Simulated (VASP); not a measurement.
VASP runs on MnAs (NiAs type) share one base input (PBE GGA, plane waves, VASP's PBE PAW potentials (set 64)) and change the settings named in each case.

### KPOINTS
```
Automatic mesh
0
Gamma
9 9 5
0 0 0
```

INCAR:
```
ALGO  =  Normal
EDIFF  =  1E-6
ENCUT  =  400
GGA  =  PE
ISIF  =  2
ISMEAR  =  1
ISPIN  =  2
LASPH  =  .True.
LCHARG  =  .False.
LMAXMIX  =  4
LORBIT  =  10
LREAL  =  .False.
LWAVE  =  .False.
MAGMOM  =  2*3.6 2*0.0
NELM  =  100
PREC  =  Accurate
SIGMA  =  0.1
SYSTEM  =  MnAs
```

**POSCAR**
```
MnAs
1
    1.8600000000    -3.2216140000     0.0000000000
    1.8600000000     3.2216140000     0.0000000000
    0.0000000000     0.0000000000     5.7000000000
Mn As
2 2
Direct
  0.0000000000   0.0000000000   0.5000000000
  0.0000000000   0.0000000000   0.0000000000
  0.3333330000   0.6666670000   0.2500000000
  0.6666670000   0.3333330000   0.7500000000
```

POTCAR, in this order: Mn_pv As (PBE.64 set). Program: vasp_std.

```tsv
change	E(σ→0) (eV/atom)	pressure (GPa)	moment (μB)	−TS (eV)
base run	-7.0520	-4.58	6.27	0.0006
ISMEAR = -1, SIGMA = 0.01	-7.0519	-4.47	6.30	-0.0011
ISMEAR = 2, SIGMA = 0.5	-7.0525	-4.38	6.31	-0.0058
ISMEAR = -1	-7.0520	-4.61	6.24	-0.0880
ISMEAR = 0, SIGMA = 0.02	-7.0519	-4.45	6.30	-0.0007
ISMEAR = 2, SIGMA = 0.05	-7.0519	-4.46	6.30	-0.0004
ISMEAR = 0, SIGMA = 0.01	-7.0520	-4.46	6.31	-0.0001
ISMEAR = -5, SIGMA removed	-7.0541	-4.45	6.30	0.0000
ISMEAR = -4, SIGMA removed	-7.0402	-4.45	6.29	0.0000
```
 The moments were started parallel, and other spin orders were not tried in this run.

The compound is MnAs in the NiAs type structure. The cell was not relaxed at this level.
